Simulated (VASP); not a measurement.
All values below come from PBE GGA, VASP's PBE PAW potentials (set 64) (plane waves; VASP 6.6.1).

VASP ran on this input.

KPOINTS:
```
Automatic mesh
0
Gamma
9 9 1
0 0 0
```

### POSCAR
```
TiN(100) slab
27.7797670
  0.1081577565   0.0000000000   0.0000000000
  0.0000000000   0.1081577565   0.0000000000
  0.0000000000   0.0000000000   1.0000000034
Ti N
6 6
direct
  0.0000000000   0.5000000000   0.3136439111
  0.5000000000   0.0000000000   0.3863900968
  0.0000000000   0.5000000000   0.4607607261
  0.5000000000   0.0000000000   0.5392392739
  1.0000000000   0.5000000000   0.6136099032
  0.5000000000   0.0000000000   0.6863560889
  1.0000000000   0.5000000000   0.3849701957
  0.5000000000   0.0000000000   0.3069806470
  0.0000000000   0.5000000000   0.5374072929
  0.5000000000   1.0000000000   0.4625927071
  1.0000000000   0.5000000000   0.6930193530
  0.5000000000   0.0000000000   0.6150298043
```

**INCAR**
```
SYSTEM = TiN(100) slab
PREC = Normal
ENCUT = 450
EDIFF = 1E-6
NELM = 100
ALGO = Normal
LREAL = .FALSE.
LASPH = .TRUE.
ISMEAR = 1
SIGMA = 0.1
GGA = PE
LMAXMIX = 4
LWAVE = .FALSE.
LCHARG = .FALSE.
NELMIN = 4
LDIPOL = .TRUE.
IDIPOL = 3
DIPOL = 0.5 0.5 0.5
LVHAR = .TRUE.
LORBIT = 11
```

POTCAR, in this order: Ti_sv N (PBE.64 set). Program: vasp_std. Read from the step before: WAVECAR.

Output of the run:

File OUTCAR:
```
 ion  position               nearest neighbor table
   1  0.000  0.500  0.314-   7 1.98   8 2.13   8 2.13   8 2.13   8 2.13
   2  0.500  0.000  0.386-  10 2.12   7 2.12   7 2.12   7 2.12   7 2.12   8 2.21
   3  0.000  0.500  0.461-   7 2.11  10 2.13  10 2.13  10 2.13  10 2.13   9 2.13
   4  0.500  0.000  0.539-  12 2.11   9 2.13   9 2.13   9 2.13   9 2.13  10 2.13
   5  0.000  0.500  0.614-   9 2.12  12 2.12  12 2.12  12 2.12  12 2.12  11 2.21
   6  0.500  0.000  0.686-  12 1.98  11 2.13  11 2.13  11 2.13  11 2.13
   7  0.000  0.500  0.385-   1 1.98   3 2.11   2 2.12   2 2.12   2 2.12   2 2.12
   8  0.500  0.000  0.307-   1 2.13   1 2.13   1 2.13   1 2.13   2 2.21
   9  0.000  0.500  0.537-   5 2.12   4 2.13   4 2.13   4 2.13   4 2.13   3 2.13
  10  0.500  0.000  0.463-   2 2.12   3 2.13   3 2.13   3 2.13   3 2.13   4 2.13
  11  0.000  0.500  0.693-   6 2.13   6 2.13   6 2.13   6 2.13   5 2.21
  12  0.500  0.000  0.615-   6 1.98   4 2.11   5 2.12   5 2.12   5 2.12   5 2.12
  LATTYP: Found a simple tetragonal cell.
 ALAT       =     3.0045972749
 C/A-ratio  =     9.2457539409
 Subroutine PRICEL returns:
 Original cell was already a primitive cell.
 Subroutine GETGRP returns: Found 16 space group operations
The static configuration has the point symmetry D_2d.
 The point group associated with its full space group is D_4h.
The dynamic configuration has the point symmetry D_2d.
 Subroutine INISYM returns: Found 16 space group operations
 Subroutine IBZKPT returns following result:
 Found     15 irreducible k-points:

 Following reciprocal coordinates:
            Coordinates               Weight
  0.000000  0.000000  0.000000      1.000000
  0.111111  0.000000  0.000000      4.000000
  0.222222  0.000000  0.000000      4.000000
  0.333333  0.000000  0.000000      4.000000
  0.444444  0.000000  0.000000      4.000000
  0.111111  0.111111  0.000000      4.000000
  0.222222  0.111111  0.000000      8.000000
  0.333333  0.111111  0.000000      8.000000
  0.444444  0.111111  0.000000      8.000000
  0.222222  0.222222  0.000000      4.000000
  0.333333  0.222222  0.000000      8.000000
  0.444444  0.222222  0.000000      8.000000
  0.333333  0.333333  0.000000      4.000000
  0.444444  0.333333  0.000000      8.000000
  0.444444  0.444444  0.000000      4.000000
   k-points           NKPTS =     15   k-points in BZ     NKDIM =     15   number of bands    NBANDS=     61
   number of dos      NEDOS =    301   number of ions     NIONS =     12
   total plane-waves  NPLWV =  36864
   dimension x,y,z NGX =    16 NGY =   16 NGZ =  144
   dimension x,y,z NGXF=    32 NGYF=   32 NGZF=  288
   ions per type =               6   6
   PREC   = normal    normal or accurate (medium, high low for compatibility)
   ISTART =      1    job   : 0-new  1-cont  2-samecut
   ICHARG =      0    charge: 1-file 2-atom 10-const
   ISPIN  =      1    spin polarized calculation?
   LNONCOLLINEAR =      F non collinear calculations
   LSORBIT =      F    spin-orbit coupling
   INIWAV =      1    electr: 0-lowe 1-rand  2-diag
   ENCUT  =  450.0 eV  33.07 Ry    5.75 a.u.   5.20  5.20 48.05*2*pi/ulx,y,z
   NELM   =    100;   NELMIN=  4; NELMDL=  0     # of ELM steps
   EDIFF  = 0.1E-05   stopping-criterion for ELM
   LREAL  =      F    real-space projection
   NLSPLINE    = F    spline interpolate recip. space projectors
   LMAXMIX     =    4 max onsite mixed and CHGCAR
   VOSKOWN=      0    Vosko Wilk Nusair interpolation
   EDIFFG = 0.1E-04   stopping-criterion for IOM
   NSW    =      0    number of steps for IOM
   NBLOCK =      1;   KBLOCK =      1    inner block; outer block
   IBRION =     -1    ionic relax: 0-MD 1-quasi-New 2-CG
   NFREE  =      0    steps in history (QN), initial steepest desc. (CG)
   ISIF   =      2    stress and relaxation
   ISYM   =      2    0-nonsym 1-usesym 2-fastsym
   TEIN   =    0.0    initial temperature
   TEBEG  =    0.0;   TEEND  =   0.0 temperature during run
   SMASS  =  -3.00    Nose mass-parameter (am)
   PSTRESS=    0.0 pullay stress
   NELECT =     102.0000    total number of electrons
...
```

### OSZICAR
```
       N       E                     dE             d eps       ncg     rms          rms(c)
DAV:   1    -0.116477533766E+03   -0.11648E+03   -0.67363E-04  2588   0.186E-01    0.590E-02
DAV:   2    -0.116478451846E+03   -0.91808E-03   -0.10878E-02  2647   0.761E-01    0.205E-01
DAV:   3    -0.116477437773E+03    0.10141E-02   -0.64216E-03  2724   0.595E-01    0.268E-02
DAV:   4    -0.116477434813E+03    0.29600E-05   -0.15513E-04  2570   0.872E-02    0.669E-03
DAV:   5    -0.116477435447E+03   -0.63397E-06   -0.10887E-05  2431   0.223E-02    0.179E-03
DAV:   6    -0.116477435561E+03   -0.11431E-06   -0.80367E-07  1432   0.548E-03
   1 F= -.11647744E+03 E0= -.11647890E+03  d E =0.440206E-02
```

**OUTCAR**
```
------------------------ aborting loop because EDIFF is reached ----------------------------------------
  FORCE on cell =-STRESS in cart. coord.  units (eV):
  Direction    XX          YY          ZZ          XY          YZ          ZX
  --------------------------------------------------------------------------------------
  Total       -4.9284660     -4.9284660     -1.0081281      0.0000000      0.0000000     -0.0000000
  in kB      -31.4862698    -31.4862698     -6.4405828      0.0000000      0.0000000     -0.0000000
  external PRESSURE =     -23.1377075 kB  Pullay stress =       0.0000000 kB
  volume of cell :      250.78
      direct lattice vectors                 reciprocal lattice vectors
     3.004597275  0.000000000  0.000000000     0.332823307  0.000000000  0.000000000
     0.000000000  3.004597275  0.000000000     0.000000000  0.332823307  0.000000000
     0.000000000  0.000000000 27.779767095     0.000000000  0.000000000  0.035997422
 POSITION                                       TOTAL-FORCE (eV/Angst)
 -----------------------------------------------------------------------------------
      0.00000      1.50230      8.71295        -0.000000     -0.000000      0.003916
      1.50230      0.00000     10.73383         0.000000     -0.000000     -0.014215
      0.00000      1.50230     12.79983         0.000000     -0.000000      0.015123
      1.50230      0.00000     14.97994         0.000000     -0.000000     -0.015123
      0.00000      1.50230     17.04594        -0.000000     -0.000000      0.014215
      1.50230      0.00000     19.06681         0.000000     -0.000000     -0.003916
      0.00000      1.50230     10.69438         0.000000     -0.000000      0.014259
      1.50230      0.00000      8.52785         0.000000      0.000000     -0.003619
      0.00000      1.50230     14.92905         0.000000     -0.000000     -0.023180
      1.50230      0.00000     12.85072        -0.000000     -0.000000      0.023180
      0.00000      1.50230     19.25192         0.000000      0.000000      0.003619
      1.50230      0.00000     17.08538        -0.000000      0.000000     -0.014259
 -----------------------------------------------------------------------------------
    total drift:                                0.000000      0.000000      0.000000
  FREE ENERGIE OF THE ION-ELECTRON SYSTEM (eV)
  ---------------------------------------------------
  free  energy   TOTEN  =      -116.4774355613 eV

  energy  without entropy=     -116.4818376240  energy(sigma->0) =     -116.47890292

 total charge

# of ion       s       p       d       tot
------------------------------------------
    1        2.186   6.199   1.941  10.326
    2        2.178   6.221   2.007  10.407
    3        2.182   6.226   1.965  10.373
    4        2.182   6.226   1.965  10.373
    5        2.178   6.221   2.007  10.407
    6        2.186   6.199   1.941  10.326
    7        1.256   2.503   0.000   3.759
    8        1.255   2.413   0.000   3.668
    9        1.251   2.491   0.000   3.742
   10        1.251   2.491   0.000   3.742
   11        1.255   2.413   0.000   3.668
   12        1.256   2.503   0.000   3.759
--------------------------------------------------
tot         20.618  52.106  11.826  84.550
```
(Selected blocks of OUTCAR.)

At this cut-off the stress carries a Pulay error, which pulls relaxed volumes low.

The cell is a thin slab with vacuum, built from TiN (rock salt): (100) face.
